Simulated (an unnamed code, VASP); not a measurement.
One calculation of CeC, two programs

The input INCAR:

```
PREC     = Accurate       # precision mode
ENCUT    = 520            # plane-wave cutoff, eV
EDIFF    = 1E-7           # SCF threshold, eV
ISMEAR   = 0              # smearing method
SIGMA    = 0.05           # smearing width, eV
LREAL    = F              # projectors in reciprocal space
LASPH    = T              # aspherical terms in the spheres
NELM     = 100            # most SCF steps
ALGO     = Normal         # electronic algorithm
ISIF     = 2              # what is computed and relaxed
LWAVE    = F              # write WAVECAR
LCHARG   = F              # write CHGCAR
GGA      = PS             # functional
NBANDS   = 15             # bands
```

KPOINTS

```
regular mesh
0
Gamma
  10 10 10
```

The input POSCAR:

```
CeC
1.0
    0.0000000000      2.6931610042      2.6931610042
    2.6931610042      0.0000000000      2.6931610042
    2.6931610042      2.6931610042      0.0000000000
Ce C
1 1
Direct
    0.0000000000      0.0000000000      0.0000000000
    0.2500000000      0.2500000000      0.2500000000
```

Input for the unnamed code:

```yaml
crystal:
  lattice:
    - [0.0, 2.6931610042, 2.6931610042]
    - [2.6931610042, 0.0, 2.6931610042]
    - [2.6931610042, 2.6931610042, 0.0]
  atoms:
    - { symbol: Ce, position: [0.0, 0.0, 0.0] }
    - { symbol: C, position: [0.25, 0.25, 0.25] }
basis:
  ecutwfc: 420
  ecutrho_ratio: 4
kpoints:
  mp_grid: { grid: [10, 10, 10] }
hamiltonian:
  xc: pbesol
scf:
  occupations: { method: gaussian, width: 0.05 }
output:
  forces: true
  stress: true
  eigenvalues: true
```

Alike in both runs: task single point; functional PBEsol; k mesh 10 × 10 × 10; occupations gaussian, width 0.05 eV; no spin polarisation.

|  | VASP | unnamed code |
| --- | --- | --- |
| version | VASP 6.6.1 | unnamed code |
| potentials or method | VASP PAW PBE potentials, release 64 (Ce, C) | scalar-relativistic, plane waves, PAW |
| plane-wave cutoff (eV) | 520 | 420 |
| valence electrons in the cell | 16 | 16 |

```csv
,VASP,unnamed code,unnamed code less VASP
gap on the k mesh at the Fermi level (eV),0.07,0.07,0.000
least direct gap on the mesh (eV),0.79,0.79,+0.004
pressure (GPa),1.9,1.9,+0.03
```

The functional is the same, so the differences come from potentials, cutoffs and numerics.

Caveats: the PAW data sets were made with another functional, which shifts forces and pressure a little (VASP); spin-orbit coupling is left out, which moves the levels of the heavy elements; without U or exact exchange the f levels are misplaced, which can close gaps and shift moments and volumes. Spin polarisation is off, so any magnetic state and its effect on volume and gap are missing.
